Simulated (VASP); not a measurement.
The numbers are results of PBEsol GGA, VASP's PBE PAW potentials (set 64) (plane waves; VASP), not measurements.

The input files of a VASP run:

### INCAR
```
ALGO=Normal
EDIFF=1E-7
EDIFFG=-0.01
ENCUT=520
GGA=PS
IBRION=2
ISIF=4
ISMEAR=0
LASPH=.TRUE.
LCHARG=.FALSE.
LMAXMIX=6
LREAL=.FALSE.
LWAVE=.FALSE.
NELM=100
NSW=30
PREC=Accurate
SIGMA=0.05
SYSTEM=HfS2
```

**POSCAR**
```
HfS2
1
    1.8119950271    -3.1384672397     0.0000000000
    1.8119950271     3.1384672397     0.0000000000
    0.0000000000     0.0000000000     5.9693654650
Hf S
1 2
Direct
  0.0000000000   0.0000000000   1.0000000000
  0.3333330000   0.6666670000   0.2446318489
  0.6666670000   0.3333330000   0.7553681511
```

### KPOINTS
```
Automatic mesh
0
Gamma
7 7 4
0 0 0
```

POTCAR, in this order: Hf_pv S (PBE.64 set). Program: vasp_std.

The resulting files:

### OSZICAR
```
       N       E                     dE             d eps       ncg     rms          rms(c)
DAV:   1     0.934234942604E+02    0.93423E+02   -0.10966E+04   848   0.129E+03
DAV:   2    -0.198368149334E+02   -0.11326E+03   -0.11158E+03  1087   0.257E+02
DAV:   3    -0.256647182860E+02   -0.58279E+01   -0.58170E+01  1148   0.521E+01
DAV:   4    -0.257397451278E+02   -0.75027E-01   -0.74946E-01  1106   0.682E+00
DAV:   5    -0.257414545525E+02   -0.17094E-02   -0.17092E-02  1184   0.936E-01    0.498E+01
DAV:   6    -0.241676060825E+02    0.15738E+01   -0.52390E+00  1001   0.114E+01    0.370E+01
DAV:   7    -0.240971640520E+02    0.70442E-01   -0.16212E+00  1134   0.809E+00    0.322E+00
DAV:   8    -0.240473471594E+02    0.49817E-01   -0.23043E-01  1022   0.315E+00    0.186E+00
DAV:   9    -0.240439104879E+02    0.34367E-02   -0.32831E-02  1176   0.114E+00    0.803E-01
DAV:  10    -0.240439415644E+02   -0.31076E-04   -0.28380E-03  1106   0.324E-01    0.291E-01
DAV:  11    -0.240440233671E+02   -0.81803E-04   -0.54128E-04  1141   0.142E-01    0.416E-01
DAV:  12    -0.240439669370E+02    0.56430E-04   -0.21532E-04  1043   0.826E-02    0.574E-02
DAV:  13    -0.240439684979E+02   -0.15609E-05   -0.10624E-05  1271   0.242E-02    0.413E-03
DAV:  14    -0.240439687167E+02   -0.21880E-06   -0.65974E-07  1148   0.548E-03    0.321E-03
DAV:  15    -0.240439687344E+02   -0.17713E-07   -0.77026E-08   896   0.206E-03
   1 F= -.24043969E+02 E0= -.24043969E+02  d E =-.240440E+02
       N       E                     dE             d eps       ncg     rms          rms(c)
DAV:   1    -0.240521103991E+02   -0.81417E-02   -0.76330E-01   840   0.472E+00    0.114E+00
DAV:   2    -0.240537851346E+02   -0.16747E-02   -0.37097E-02   973   0.122E+00    0.640E-01
DAV:   3    -0.240535755867E+02    0.20955E-03   -0.11490E-03  1150   0.226E-01    0.262E-01
DAV:   4    -0.240535358889E+02    0.39698E-04   -0.28944E-04  1064   0.937E-02    0.973E-02
DAV:   5    -0.240535368645E+02   -0.97553E-06   -0.15131E-05  1141   0.270E-02    0.290E-02
DAV:   6    -0.240535351924E+02    0.16720E-05   -0.86117E-06  1029   0.163E-02    0.133E-02
DAV:   7    -0.240535352123E+02   -0.19897E-07   -0.83832E-07  1106   0.537E-03
   2 F= -.24053535E+02 E0= -.24053535E+02  d E =-.956648E-02
       N       E                     dE             d eps       ncg     rms          rms(c)
DAV:   1    -0.240555316163E+02   -0.19964E-02   -0.72526E-01   840   0.460E+00    0.113E+00
DAV:   2    -0.240570756517E+02   -0.15440E-02   -0.34941E-02   945   0.119E+00    0.633E-01
DAV:   3    -0.240568719068E+02    0.20374E-03   -0.11363E-03  1121   0.225E-01    0.251E-01
DAV:   4    -0.240568357488E+02    0.36158E-04   -0.26691E-04  1050   0.907E-02    0.931E-02
DAV:   5    -0.240568366490E+02   -0.90018E-06   -0.13971E-05  1141   0.261E-02    0.268E-02
DAV:   6    -0.240568352181E+02    0.14309E-05   -0.79567E-06  1029   0.158E-02    0.127E-02
DAV:   7    -0.240568352441E+02   -0.25963E-07   -0.68725E-07  1099   0.496E-03
   3 F= -.24056835E+02 E0= -.24056835E+02  d E =-.128665E-01
       N       E                     dE             d eps       ncg     rms          rms(c)
DAV:   1    -0.240654510735E+02   -0.86159E-02   -0.37462E-01   840   0.422E+00    0.707E-01
DAV:   2    -0.240600166070E+02    0.54345E-02   -0.21510E-02  1071   0.984E-01    0.315E-01
DAV:   3    -0.240592276632E+02    0.78894E-03   -0.20726E-03  1100   0.267E-01    0.141E-01
DAV:   4    -0.240590357387E+02    0.19192E-03   -0.35102E-04  1111   0.114E-01    0.849E-02
DAV:   5    -0.240589876109E+02    0.48128E-04   -0.11771E-04  1064   0.660E-02    0.361E-02
DAV:   6    -0.240589897301E+02   -0.21192E-05   -0.10922E-05  1064   0.224E-02    0.168E-02
DAV:   7    -0.240589904490E+02   -0.71894E-06   -0.22954E-06  1043   0.860E-03    0.618E-03
DAV:   8    -0.240589906053E+02   -0.15625E-06   -0.27397E-07  1000   0.337E-03    0.238E-03
DAV:   9    -0.240589906626E+02   -0.57383E-07   -0.14111E-07   646   0.250E-03
   4 F= -.24058991E+02 E0= -.24058991E+02  d E =-.215542E-02
       N       E                     dE             d eps       ncg     rms          rms(c)
DAV:   1    -0.240628036732E+02   -0.38131E-02   -0.18997E-01   840   0.300E+00    0.502E-01
DAV:   2    -0.240600321852E+02    0.27715E-02   -0.10962E-02  1064   0.700E-01    0.224E-01
DAV:   3    -0.240596328042E+02    0.39938E-03   -0.10382E-03  1099   0.189E-01    0.993E-02
DAV:   4    -0.240595349100E+02    0.97894E-04   -0.17970E-04  1104   0.821E-02    0.604E-02
DAV:   5    -0.240595103698E+02    0.24540E-04   -0.58436E-05  1071   0.464E-02    0.261E-02
DAV:   6    -0.240595113892E+02   -0.10194E-05   -0.55600E-06  1071   0.160E-02    0.121E-02
DAV:   7    -0.240595117537E+02   -0.36447E-06   -0.11609E-06  1058   0.612E-03    0.448E-03
DAV:   8    -0.240595118431E+02   -0.89436E-07   -0.13548E-07   679   0.243E-03
   5 F= -.24059512E+02 E0= -.24059512E+02  d E =-.267660E-02
```

OUTCAR:
```
------------------------ aborting loop because EDIFF is reached ----------------------------------------
  FORCE on cell =-STRESS in cart. coord.  units (eV):
  Direction    XX          YY          ZZ          XY          YZ          ZX
  --------------------------------------------------------------------------------------
  Total       -0.1650081     -0.1650081     -0.1475396      0.0000000     -0.0000000      0.0000000
  in kB       -3.8938854     -3.8938849     -3.4816605      0.0000000     -0.0000000      0.0000000
  external PRESSURE =      -3.7564769 kB  Pullay stress =       0.0000000 kB
  volume of cell :       67.89
      direct lattice vectors                 reciprocal lattice vectors
     1.798359106 -3.114849159  0.000000000     0.278031233 -0.160521417 -0.000000000
     1.798359106  3.114849159  0.000000000     0.278031233  0.160521417  0.000000000
    -0.000000000 -0.000000000  6.060233131     0.000000000  0.000000000  0.165010154
  FREE ENERGIE OF THE ION-ELECTRON SYSTEM (eV)
  ---------------------------------------------------
  free  energy   TOTEN  =       -24.0595118431 eV

  energy  without entropy=      -24.0595118431  energy(sigma->0) =      -24.05951184

 reached required accuracy - stopping structural energy minimisation
```
(Selected blocks of OUTCAR.)

### CONTCAR
```
HfS2
   1.00000000000000
     1.7983591060073356   -3.1148491589262250    0.0000000000000000
     1.7983591060073356    3.1148491589262250    0.0000000000000000
    -0.0000000000000000   -0.0000000000000000    6.0602331313882418
  Hf              S
     1     2
Direct
     0.0000000000000000    0.0000000000000000    0.0000000000000000
     0.3333330000000032    0.6666669999999968    0.2382994062068450
     0.6666669999999968    0.3333330000000032    0.7617005937931549
```

**OUTCAR**
```
 val. band max:        3.0115238027   @ k =   0.0000   0.0000   0.0000

 cond. band min:       4.0450524681   @ k =   0.4286   0.0000   0.5000


 Fermi energy:         3.3141484679

 k-point     1 :       0.0000    0.0000    0.0000
  band No.  band energies     occupation
      1     -27.5875      2.00000
      2     -27.4655      2.00000
      3     -27.4655      2.00000
      4     -10.0924      2.00000
      5      -8.3919      2.00000
      6      -1.7542      2.00000
      7       0.2690      2.00000
      8       0.2691      2.00000
      9       2.8777      2.00000
     10       3.0115      2.00000
     11       3.0115      2.00000
     12       4.9815      0.00000
     13       4.9815      0.00000
     14       5.5535      0.00000
     15       8.4597      0.00000

 k-point     2 :       0.1429    0.0000    0.0000
  band No.  band energies     occupation
      1     -27.5794      2.00000
      2     -27.5072      2.00000
      3     -27.4749      2.00000
      4      -9.8481      2.00000
      5      -8.4233      2.00000
      6      -1.4601      2.00000
      7      -0.0331      2.00000
      8       0.3905      2.00000
      9       1.6919      2.00000
     10       2.4943      2.00000
     11       2.9421      2.00000
     12       4.9109      0.00000
     13       5.6170      0.00000
     14       5.9284      0.00000
     15       8.0698      0.00000

 k-point     3 :       0.2857    0.0000    0.0000
  band No.  band energies     occupation
      1     -27.6000      2.00000
      2     -27.5607      2.00000
      3     -27.4958      2.00000
      4      -9.2541      2.00000
      5      -8.4792      2.00000
      6      -0.9345      2.00000
      7      -0.2742      2.00000
      8       0.0141      2.00000
      9       0.5691      2.00000
     10       1.9265      2.00000
     11       2.3241      2.00000
     12       4.4773      0.00000
     13       6.4585      0.00000
     14       6.6639      0.00000
     15       8.7726      0.00000
...
```

Without a dispersion term in the relaxation, distances and binding between the weakly bound layers, chains or molecules are unreliable, and so is what depends on them. Unless said otherwise, spin-orbit coupling is left out, though it shifts the bands of the heavy elements here.

The compound is HfS2 in the 1T layered structure. This cell is one point of a volume scan, at 1.03 of the reference volume. Symmetry was kept, so distortions that lower it aren't found.
